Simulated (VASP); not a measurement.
Li2O (antifluorite), at 1.04 of the tabulated volume:

```xyz
3
Lattice="0.0000 2.3404 2.3404 2.3404 0.0000 2.3404 2.3404 2.3404 0.0000" Properties=species:S:1:pos:R:3 pbc="T T T"
Li     1.1702     1.1702     1.1702
Li     3.5106     3.5106     3.5106
O      0.0000     0.0000     0.0000
```

The lowest empty band near X, direction across the valley's axis, from PBE with spin-orbit coupling in VASP (PAW); its two spin partners are averaged. The gap over the points computed is 4.88 eV, and the next band on that side lies 8.26 eV away at the edge.

Settings: 520 eV cut-off, 9×9×9 Γ-centred mesh, Gaussian smearing of 0.050 eV, potentials Li_sv O.

| distance from the edge in k (1/Å) | distance in energy (meV) |
|---|---|
| 0.025 | 5.4 |
| 0.035 | 10.5 |
| 0.050 | 21.6 |
| 0.070 | 42.2 |

Q: Fit E(1 + αE) = ħ²k²/2m* (ħ²/2m0 = 3.810 eV Å²) and predict the row at 0.095 1/Å.

A: The rows don't resolve α, so a parabola serves: the electron mass is m* = 0.442 m0, and so 77.8 meV. The run gave 77.4 meV, -0.4 meV from the fit.

Left out are points under 3 meV from the edge, since the levels carry 0.1 meV, and points farther than half the way to the next band.

The compound is Li2O in the antifluorite structure. The cell was not relaxed at this level.
